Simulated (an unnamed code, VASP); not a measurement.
# ZnGeSb2 (alpha-NaFeO2 type (invented)): VASP beside the unnamed code, part 2 of 2

Aim: how closely do two programs agree when they are given the same cell, functional and k mesh? The cell is generated by rule, not measured, and may not be a known phase. The cell is taken from a series of runs on this material, whose earlier steps may have relaxed, scaled, displaced or heated it; both programs get it as it stands.

VASP 6.6.1 and the unnamed code.

So far: The starting structure; VASP: relaxation of cell and atoms, PBEsol.

### 3. The unnamed code: relaxation of cell and atoms, PBEsol

Level of this step: the unnamed code beside VASP: Kohn-Sham DFT, plane waves, PBEsol (unnamed code).

The unnamed code runs on its default PAW (the set named soft_2) files.

The same cell, functional, mesh and smearing now go to the unnamed code, which takes its cutoff from its data sets.

The input, input.yaml:

```yaml
crystal:
  lattice:
    - [2.0020286637, 1.1558719478, 6.5037872886]
    - [-2.0020286637, 1.1558719478, 6.5037872886]
    - [0.0, -2.3117434159, 6.5037873738]
  atoms:
    - { symbol: Zn, position: [1.0, 0.0, 0.0] }
    - { symbol: Ge, position: [0.5, 0.5, 0.5] }
    - { symbol: Sb, position: [0.2531596127, 0.2531596127, 0.2531596127] }
    - { symbol: Sb, position: [0.7468403873, 0.7468403873, 0.7468403873] }
kpoints:
  mp_grid: { grid: [12, 12, 12] }
hamiltonian:
  xc: pbesol
scf:
  occupations: { method: gaussian, width: 0.1 }
output:
  forces: true
  stress: true
  eigenvalues: true
  write_density: true
  write_potential: true
  elf: true
  volumetric_format: npy
relax:
  adjacent_minimum: "off"
  f_tol: 0.005
  max_steps: 80
  cell: { stress_tol: 0.05 }
```

On the command line:

```console
$ dft run input.yaml --threads 2 --pin off --max-ram 5120MiB --backend cpu --events-out ev --progress --plain --runs-dir out
```

Numbers of over 12 decimals in the logs are rounded to 6 here.

The program printed:

```text
basis.fft_grid_basis auto: the FFT boxes are laid along the combinations [[1, -1, 0], [0, 1, 0], [0, -1, 1]] of the cell's own vectors, 4.004, 6.902 and 4.004 Å long. The dense box has 27×48×27 points. Along the cell's own vectors, as sized, it would have 48×48×48, 3.16 times as many. Of the 12 symmetry operations that the crystal satisfies within crystal.symmetry.tolerance (time reversal apart; of a slab, those that [...]
Engine: dft, aarch64-unknown-linux-gnu
Pseudopotentials: kind: paw
Pseudopotential: Zn, paw, valence charge 12, recommended cutoff 420 eV (normal), Zn.paw
Pseudopotential: Ge, paw, valence charge 14, recommended cutoff 420 eV (normal), Ge.paw
Pseudopotential: Sb, paw, valence charge 15, recommended cutoff 420 eV (normal), Sb.paw
Functional definition: PBEsol
  exchange = pbesol_x
  correlation = pbesol_c
Crystal: 4 atoms, lattice volume = 90.302 Å³
Basis set: ecut = 420 eV, 1779 PW (Γ), FFT grids on a1−a2, a2, −a2+a3, exchange–correlation on 54×96×54 points (8 copies of the dense FFT grid, shifted against one another)
Bands: 34, of which v1, the nominal top of the filled ones, is band 28 counted from 1 (27 counted from 0)
Symmetry: 12 space group operations
Space group: R-3m (ITA 166), of the structure as read, at distance tolerance 4.5e-5 Å
k-points: 189 of 1728
Non-local potential: Zn, projectors of the file, l = 0: 2, l = 1: 2, l = 2: 3, l = 3: 1
Non-local potential: Ge, projectors of the file, l = 0: 2, l = 1: 2, l = 2: 3, l = 3: 1
Non-local potential: Sb, projectors of the file, l = 0: 2, l = 1: 2, l = 2: 2, l = 3: 2
PAW form: soft (Blöchl's): semilocal exchange-correlation on the pseudo side does not see the compensation charge
PAW frozen core: Zn, regenerated for the run's functional, and the local potential with it (the file was generated under x = pbe(κ = 0.804, μ = 0.219515), c = pbe(β = 0.066725))
PAW frozen core: Ge, regenerated for the run's functional, and the local potential with it (the file was generated under x = pbe(κ = 0.804, μ = 0.219515), c = pbe(β = 0.066725))
PAW frozen core: Sb, regenerated for the run's functional, and the local potential with it (the file was generated under x = pbe(κ = 0.804, μ = 0.219515), c = pbe(β = 0.066725))
PAW one-centre angular grid: Zn, 590 points (default); XC on 64 Gauss nodes
PAW one-centre angular grid: Ge, 590 points (default); XC on 64 Gauss nodes
PAW one-centre angular grid: Sb, 590 points (default); XC on 64 Gauss nodes
Initial density: superposition of atomic densities (neutral atoms: chi_scale 0, normalization atom), corrected by the library's trained network
Initial wavefunctions: pseudopotential atomic-orbital guess
Functional: x = pbesol(κ = 0.804, μ = 0.123457), c = pbesol(β = 0.046)
SCF iter   1: F=—  HF=-20350.150289 eV  |F-HF|=—  |Δ(HF+E_count)|=         —  Δρ=3.82e-3  dr2=1.06e-2  ethr=1.77e-3  ⟨swp⟩=6.7  Hψ=27732  notcnv=0
preconditioner: auto → Kerker (q_TF=auto, 2.519 Å⁻¹)  [metal: Δε(μ)=0.004 eV  Ē_g=20.770 eV  σ=0.100 eV  W_gap=0.03  n_scr=28 (ndim 8)  ℏωp=29.2 eV  f_vac=0.000  D(μ)=2.00/eV (n_scr^D=16)]
SCF iter   2: F=—  HF=-20350.145759 eV  |F-HF|=—  |Δ(HF+E_count)|=   4.53e-3  Δρ=1.70e-3  dr2=4.66e-3  ethr=1.89e-5  ⟨swp⟩=2.0  Hψ=10047  notcnv=0
SCF iter   3: F=—  HF=-20350.144870 eV  |F-HF|=—  |Δ(HF+E_count)|=   8.89e-4  Δρ=1.23e-3  dr2=1.96e-3  ethr=8.33e-6  ⟨swp⟩=2.5  Hψ=10290  notcnv=0
SCF iter   4: F=—  HF=-20350.144461 eV  |F-HF|=—  |Δ(HF+E_count)|=   4.09e-4  Δρ=4.09e-4  dr2=1.94e-4  ethr=3.50e-6  ⟨swp⟩=2.4  Hψ=9761  notcnv=0
SCF iter   5: F=—  HF=-20350.144446 eV  |F-HF|=—  |Δ(HF+E_count)|=   1.55e-5  Δρ=1.67e-4  dr2=4.33e-5  ethr=3.47e-7  ⟨swp⟩=2.0  Hψ=11444  notcnv=0
SCF iter   6: F=—  HF=-20350.144438 eV  |F-HF|=—  |Δ(HF+E_count)|=   7.93e-6  Δρ=6.91e-5  dr2=5.51e-6  ethr=7.74e-8  ⟨swp⟩=2.0  Hψ=9566  notcnv=0
SCF iter   7: F=—  HF=-20350.144438 eV  |F-HF|=—  |Δ(HF+E_count)|=   1.98e-8  Δρ=4.23e-5  dr2=1.50e-6  ethr=9.85e-9  ⟨swp⟩=2.0  Hψ=11477  notcnv=0
SCF iter   8: F=—  HF=-20350.144437 eV  |F-HF|=—  |Δ(HF+E_count)|=   7.66e-7  Δρ=1.32e-5  dr2=2.03e-7  ethr=2.68e-9  ⟨swp⟩=2.0  Hψ=11462  notcnv=0
SCF iter   9: F=-20350.144437 eV  HF=-20350.144437 eV  |F-HF|=1.10e-8  |Δ(HF+E_count)|=   3.63e-8  Δρ=4.07e-6  dr2=1.67e-8  ethr=1.79e-10  ⟨swp⟩=12.4  Hψ=44300  notcnv=0
SCF 1 converged in 9 iterations: F = -20350.144437 eV  dr2 = 1.67e-8
  greatest PAW one-centre occupation: 0.998 electrons in one spin orbital (limit 2), on the Ge atom at site 1 (counted from 0), in its partial waves of l = 2
relax step   1: F+E_penalty+E_count = -20350.14443677 eV  Δ(F+E_penalty+E_count) = +0.000e0 eV  max|allowed force component| = 2.922e-3 eV/Å  Δτ_max = 0.0000 Å  P = +0.001 GPa  Ω = 90.302 Å³  (9 SCF iters, dr2 threshold 1.00e-7 eV, accepted)
Initial density: handed on by an earlier stage of this run
Initial wavefunctions: pseudopotential atomic-orbital guess (no wavefunctions were taken with the density)
iter 1 solved again at ethr=4.92e-7 eV; its pass at ethr=3.10e-3 eV (dr2=2.76e-4 eV) is discarded
SCF iter   1: F=—  HF=-20350.144434 eV  |F-HF|=—  |Δ(HF+E_count)|=         —  Δρ=4.35e-6  dr2=2.71e-8  ethr=4.92e-7  ⟨swp⟩=3.0  Hψ=42047  notcnv=0
eigensolver tolerance schedule: the retry pair's looser diagonalisation over-reported the residual by 10156.07 of it (diagonalisation noise at an unbounded share of the residual, at the tolerance the schedule requests for it); recorded, not acted on — ethr = c·dr2/N_el stays at c = 1.0e-1
preconditioner: auto → Kerker (q_TF=auto, 2.519 Å⁻¹)  [metal: Δε(μ)=0.009 eV  Ē_g=20.836 eV  σ=0.100 eV  W_gap=0.05  n_scr=28 (ndim 8)  ℏωp=29.2 eV  f_vac=0.000  D(μ)=2.03/eV (n_scr^D=16)]
SCF iter   2: F=—  HF=-20350.144437 eV  |F-HF|=—  |Δ(HF+E_count)|=   2.93e-6  Δρ=2.97e-6  dr2=7.57e-9  ethr=4.85e-11  ⟨swp⟩=3.3  Hψ=14001  notcnv=0
SCF iter   3: F=—  HF=-20350.144437 eV  |F-HF|=—  |Δ(HF+E_count)|=  5.64e-10  Δρ=1.15e-6  dr2=2.54e-9  ethr=1.35e-11  ⟨swp⟩=2.0  Hψ=8884  notcnv=0
SCF iter   4: F=—  HF=-20350.144437 eV  |F-HF|=—  |Δ(HF+E_count)|=  2.66e-10  Δρ=8.80e-7  dr2=1.14e-9  ethr=4.54e-12  ⟨swp⟩=2.0  Hψ=8876  notcnv=0
SCF iter   5: F=—  HF=-20350.144437 eV  |F-HF|=—  |Δ(HF+E_count)|=  8.73e-11  Δρ=5.90e-7  dr2=2.89e-10  ethr=2.04e-12  ⟨swp⟩=2.0  Hψ=8444  notcnv=0
SCF iter   6: F=—  HF=-20350.144437 eV  |F-HF|=—  |Δ(HF+E_count)|=  8.00e-11  Δρ=1.75e-7  dr2=9.79e-11  ethr=1.00e-12  ⟨swp⟩=2.0  Hψ=8873  notcnv=0
SCF iter   7: F=-20350.144437 eV  HF=-20350.144437 eV  |F-HF|=0.00e0  |Δ(HF+E_count)|=  1.46e-11  Δρ=6.28e-8  dr2=9.77e-12  ethr=1.00e-12  ⟨swp⟩=6.0  Hψ=27067  notcnv=0
SCF 2 converged in 7 iterations: F = -20350.144437 eV  dr2 = 9.77e-12
relax step   2: F+E_penalty+E_count = -20350.14443678 eV  Δ(F+E_penalty+E_count) = -7.385e-9 eV  max|allowed force component| = 2.926e-3 eV/Å  Δτ_max = 0.0000 Å  P = +0.001 GPa  Ω = 90.302 Å³  stress off target by 8.46e-4 GPa  SCF on the basis re-selected at this cell (its energy is not comparable with the rows above)  (7 SCF iters)
basis re-selected at this cell: Δ(F+E_penalty+E_count) = -7.385e-9 eV, ΔP = +0.000 GPa vs the last step (what re-selecting the basis moved, of the pressure what is left beyond the Pulay correction that the steps carried, after the strain that the cell walked since its last selection, with what the two solves' SCF thresholds leave and, on support functions, any second-order correction that the steps lacked; it is no m [...]
SCF converged after 7 iterations
Free energy (F): -20350.144437 eV
Harris-Foulkes:  -20350.144437 eV  (|F-HF|=0.00e0)
Internal energy: -20350.134282 eV  (E = F + TS)
E sigma→0 (E₀):  -20350.139359 eV
Entropy (-TS):   -0.010155 eV (-2.539 meV/atom)
Fermi energy:    10.595125 eV
--- Per-component energies (eV) ---
  E_band       = -383.470378
  E_kinetic    = 658.116649
  E_local      = -6849.364898  (includes V_loc(G=0)·N_el)
  E_nonlocal   = 1758.984141
  E_hartree    = 3025.284252
  E_xc         = -486.827490
  E_vxc        = -311.979621  (∫ρ·V_xc dr)
  E_paw        = -12764.898702  (= ΣΔE_a)
  E_vpaw       = -1689.795183  (= ΣTr[D̂ρ^β])
  E_aug_tail   = -0.000049  (compensation charges beyond the density's cutoff)
  E_ewald      = -5693.807190
  E_core_change = 2.379005  (= ΣΔE_core)
  E_smearing   = -0.010155  (= −TS)
  E_closure    = 0.000000  (closes the sum)
  Σ components = -20350.144437   (vs F -20350.144437, Δ=0.00e0)
--- Forces (eV/Å), atoms counted from 1 ---
  atom   1  Zn     0.00000000     0.00000000     0.00000000
  atom   2  Ge     0.00000000     0.00000000    -0.00000000
  atom   3  Sb     0.00000000     0.00000000     0.00292607
  atom   4  Sb    -0.00000000    -0.00000000    -0.00292607
  max |Σ_I F_I| component: 9.25e-18 eV/Å
--- Stress (GPa, compression-positive) ---
        0.000846      -0.000000      -0.000000
       -0.000000       0.000846      -0.000000
       -0.000000      -0.000000       0.000480
  P = ⅓ Tr σ = 0.0007 GPa (0.007 kbar)
--- Band table (eV; the first three rows and the last of 189) ---
  k-point 0: bands = [... 24 lower, 10.3909, 10.3909, 10.5922, 11.2229, 11.2229, 12.6901, 12.6901, 13.4027, ... 2 higher]
  k-point 1: bands = [... 24 lower, 10.1019, 10.1788, 10.6372, 10.9626, 11.5765, 12.3956, 13.1097, 14.0956, ... 2 higher]
  k-point 2: bands = [... 24 lower, 8.6606, 9.7227, 10.4499, 10.4958, 11.4331, 13.1389, 13.9235, 14.0757, ... 2 higher]
  k-point 188: bands = [... 24 lower, 10.3255, 10.3255, 11.0297, 11.0297, 12.2008, 13.2583, 13.6486, 13.6486, ... 2 higher]
--- Relaxed structure (1 steps of the walk, 1 accepted, 1 SCFs on fresh bases) ---
  F+E_penalty+E_count = -20350.14443678 eV   max|allowed force component| = 2.926e-3 eV/Å   (the final SCF, on the basis selected at the relaxed cell)
  cell:  # Å, volume = 90.3020 Å³
    - [2.002029, 1.155872, 6.503787]
    - [-2.002029, 1.155872, 6.503787]
    - [0.0, -2.311743, 6.503787]
  atoms:
    - { symbol: Zn, position: [1.000000, 0.0, 0.0] }
    - { symbol: Ge, position: [0.500000, 0.500000, 0.5] }
    - { symbol: Sb, position: [0.253160, 0.253160, 0.2531596127] }
    - { symbol: Sb, position: [0.746840, 0.746840, 0.7468403873] }
```

Wall time 41 s (2 threads of Arm Neoverse V2, shared host); peak memory 0.71 GiB.

### 4. Differences

Known differences besides the potentials themselves: the data sets hold 56 valence electrons in the unnamed code (on its default PAW (the set named soft_2) files) and 36 in VASP; the cutoff is 420 eV in the unnamed code and 500 eV in VASP; the unnamed code makes its cores anew for this functional, VASP keeps those of its PBE data sets; the unnamed code adds a Pulay correction to the stress that steers its cell, VASP none. Total energies have different zeros and are not compared.

The two programs side by side:

```csv
quantity,unnamed code,VASP,difference
volume (Å³),90.30,90.49,-0.21 %
"edge a after relaxation, in the typed setting (Å)",6.902,6.907,-0.07 %
```

### 5. Summary of results

```
difference in volume (relaxation of cell and atoms, PBEsol) : -0.21 %
```

In words: The difference in volume is -0.21 % (relaxation of cell and atoms, PBEsol), within the 1.2 % picked in this series as the mark of a large difference, as far as the stopping tolerances let one tell. The data sets hold unlike numbers of valence electrons (56 in the unnamed code and 36 in VASP), so part of the differences may come from the potentials. How closely two codes agree says nothing of how well the functional describes the real material.

[Lines on the potential files, build, host, timing and source positions are cut from VASP's logs without a mark.]

[Logs are printed without paths, hosts, clocks, repeated set-up lines and the standing remarks that a program may print on its own settings, such as how far it seeks lower states.]

[Hosts, paths, dates, database ids (printed as entryN), source tags and the programs' standing remarks are cut or masked in the printed files.]

[VASP runs that did not converge can be left out without a line of their own.]
